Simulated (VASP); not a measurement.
Level of theory: PBE GGA, VASP's PBE PAW potentials (set 64) (plane waves; VASP 6.6.1).

Input for VASP

INCAR:
```
# general
SYSTEM  = MnF2
PREC    = Accurate
ENCUT   = 400
LREAL   = F
LASPH   = T   # aspherical one-centre terms

# electronic loop
EDIFF   = 1E-6   # SCF stop (eV)
NELM    = 100
ALGO    = Normal   # blocked Davidson
LMAXMIX = 4   # l cut-off of mixed one-centre charges

# smearing
ISMEAR  = -1
SIGMA   = 0.05

# functional
GGA     = PE

# spin
ISPIN   = 2

# ions
ISIF    = 2

# output
LWAVE   = F
LCHARG  = F
LORBIT  = 11   # lm-projected
```

**POSCAR**
```
MnF2
1
    4.8224000000     0.0000000000     0.0000000000
    0.0000000000     4.8224000000     0.0000000000
    0.0000000000     0.0000000000     3.2760150000
Mn F
2 4
Direct
  0.5000000000   0.5000000000   0.5000000000
  0.0000000000   0.0000000000   0.0000000000
  0.6951700000   0.6951700000   0.0000000000
  0.3048300000   0.3048300000   0.0000000000
  0.8048300000   0.1951700000   0.5000000000
  0.1951700000   0.8048300000   0.5000000000
```

File KPOINTS:
```
Automatic mesh
0
Gamma
 4 4 5
```

POTCAR, in this order: Mn_pv F (PBE.64 set). Program: vasp_std. The INCAR's line for the spin-polarised start is left out here.

Output

**OSZICAR**
```
       N       E                     dE             d eps       ncg     rms          rms(c)
DAV:   1     0.602123303634E+03    0.60212E+03   -0.27122E+04  2768   0.143E+03
DAV:   2     0.100657300683E+02   -0.59206E+03   -0.55808E+03  2840   0.447E+02
DAV:   3    -0.416034955483E+02   -0.51669E+02   -0.51157E+02  2832   0.147E+02
DAV:   4    -0.424177772560E+02   -0.81428E+00   -0.80970E+00  2796   0.201E+01
DAV:   5    -0.424281712399E+02   -0.10394E-01   -0.10393E-01  2740   0.235E+00    0.228E+01
DAV:   6    -0.392069413866E+02    0.32212E+01   -0.18959E+01  3048   0.335E+01    0.170E+01
DAV:   7    -0.392796649525E+02   -0.72724E-01   -0.14100E+00  2636   0.968E+00    0.115E+01
DAV:   8    -0.392315466374E+02    0.48118E-01   -0.16099E-01  2724   0.343E+00    0.558E+00
DAV:   9    -0.392808205922E+02   -0.49274E-01   -0.32623E-02  2692   0.180E+00    0.956E-01
DAV:  10    -0.392807304703E+02    0.90122E-04   -0.11933E-02  2828   0.719E-01    0.161E-01
DAV:  11    -0.392811429623E+02   -0.41249E-03   -0.63520E-04  2680   0.181E-01    0.890E-02
DAV:  12    -0.392813597349E+02   -0.21677E-03   -0.11287E-04  2664   0.742E-02    0.350E-02
DAV:  13    -0.392814002116E+02   -0.40477E-04   -0.20181E-05  2728   0.367E-02    0.152E-02
DAV:  14    -0.392814018954E+02   -0.16837E-05   -0.30927E-06  2272   0.111E-02    0.102E-02
DAV:  15    -0.392814019784E+02   -0.83015E-07   -0.89669E-07  1588   0.621E-03
   1 F= -.39281402E+02 E0= -.39281402E+02  d E =-.402541E-06  mag=    10.0000
```

File OUTCAR:
```
------------------------ aborting loop because EDIFF is reached ----------------------------------------
  FORCE on cell =-STRESS in cart. coord.  units (eV):
  Direction    XX          YY          ZZ          XY          YZ          ZX
  --------------------------------------------------------------------------------------
  Total       -1.4095146     -1.4095146     -0.8097656      0.0000000      0.0000000      0.0000000
  in kB      -29.6420218    -29.6420218    -17.0293297      0.0000000      0.0000000      0.0000000
  external PRESSURE =     -25.4377911 kB  Pullay stress =       0.0000000 kB
  volume of cell :       76.19
      direct lattice vectors                 reciprocal lattice vectors
     4.822400000  0.000000000  0.000000000     0.207365627  0.000000000  0.000000000
     0.000000000  4.822400000  0.000000000     0.000000000  0.207365627  0.000000000
     0.000000000  0.000000000  3.276015000     0.000000000  0.000000000  0.305248908
 POSITION                                       TOTAL-FORCE (eV/Angst)
 -----------------------------------------------------------------------------------
      2.41120      2.41120      1.63801        -0.000000     -0.000000      0.000000
      0.00000      0.00000      0.00000        -0.000000     -0.000000      0.000000
      3.35239      3.35239      0.00000         0.047421      0.047421      0.000000
      1.47001      1.47001      0.00000        -0.047421     -0.047421     -0.000000
      3.88121      0.94119      1.63801        -0.047421      0.047421      0.000000
      0.94119      3.88121      1.63801         0.047421     -0.047421      0.000000
 -----------------------------------------------------------------------------------
    total drift:                               -0.000000      0.000000     -0.000000
  FREE ENERGIE OF THE ION-ELECTRON SYSTEM (eV)
  ---------------------------------------------------
  free  energy   TOTEN  =       -39.2814019784 eV

  energy  without entropy=      -39.2814015758  energy(sigma->0) =      -39.28140178

 total charge

# of ion       s       p       d       tot
------------------------------------------
    1        0.170   6.156   4.964  11.290
    2        0.170   6.156   4.964  11.290
    3        1.770   4.395   0.000   6.165
    4        1.770   4.395   0.000   6.165
    5        1.770   4.395   0.000   6.165
    6        1.770   4.395   0.000   6.165
--------------------------------------------------
tot          7.421  29.891   9.927  47.239

 magnetization (x)

# of ion       s       p       d       tot
------------------------------------------
    1        0.025   0.022   4.539   4.586
    2        0.025   0.022   4.539   4.586
    3        0.009   0.085   0.000   0.094
    4        0.009   0.085   0.000   0.094
    5        0.009   0.085   0.000   0.094
    6        0.009   0.085   0.000   0.094
--------------------------------------------------
tot          0.086   0.383   9.078   9.548
```
(Selected blocks of OUTCAR.)

**OUTCAR**
```
 val. band max:        3.8613475401   @ k =   0.0000   0.0000   0.0000

 cond. band min:       4.9173953759   @ k =   0.0000   0.0000   0.0000


 Fermi energy:         4.3918817029

 spin component 1

 k-point     1 :       0.0000    0.0000    0.0000
  band No.  band energies     occupation
      1     -46.4184      1.00000
      2     -46.4184      1.00000
      3     -46.3562      1.00000
      4     -46.3562      1.00000
      5     -46.3540      1.00000
      6     -46.3521      1.00000
      7     -21.2370      1.00000
      8     -20.6904      1.00000
      9     -20.6211      1.00000
     10     -20.6211      1.00000
     11      -4.8732      1.00000
     12      -3.9937      1.00000
     13      -3.3714      1.00000
     14      -3.1307      1.00000
     15      -3.1307      1.00000
     16      -2.6891      1.00000
     17      -2.6720      1.00000
     18      -2.6720      1.00000
     19      -1.7152      1.00000
     20      -1.2940      1.00000
     21      -1.2940      1.00000
     22      -0.9833      1.00000
     23       1.2455      1.00000
     24       1.3234      1.00000
     25       1.3935      1.00000
     26       1.4791      1.00000
     27       1.4791      1.00000
     28       2.0311      1.00000
     29       2.2210      1.00000
     30       3.2528      1.00000
     31       3.2528      1.00000
     32       3.8613      0.99998
     33       4.9174      0.00003
     34      10.2827      0.00000
     35      10.2827      0.00000
     36      11.8064      0.00000

 k-point     2 :       0.2500    0.0000    0.0000
  band No.  band energies     occupation
      1     -46.4181      1.00000
      2     -46.4180      1.00000
      3     -46.3562      1.00000
      4     -46.3561      1.00000
      5     -46.3538      1.00000
      6     -46.3522      1.00000
      7     -21.1621      1.00000
      8     -20.7732      1.00000
      9     -20.6198      1.00000
     10     -20.6123      1.00000
...
```

At this cut-off the stress carries a Pulay error, which pulls relaxed volumes low and can be as large as the pressure printed here, so the pressure's sign is not to be trusted. The run has a spin-polarised start. Other spin orders were not tried in this run. Rutile MnF2's ground state is antiferromagnetic, so the energy and gap here are those of a ferromagnetic state above it.

The structure comes from a computed database's MnF2 entry; how it stands against other phases isn't given here. The cell was not relaxed at this level: the entry's lattice was scaled by 0.98 before the run, which makes the volume 5.9 % smaller.
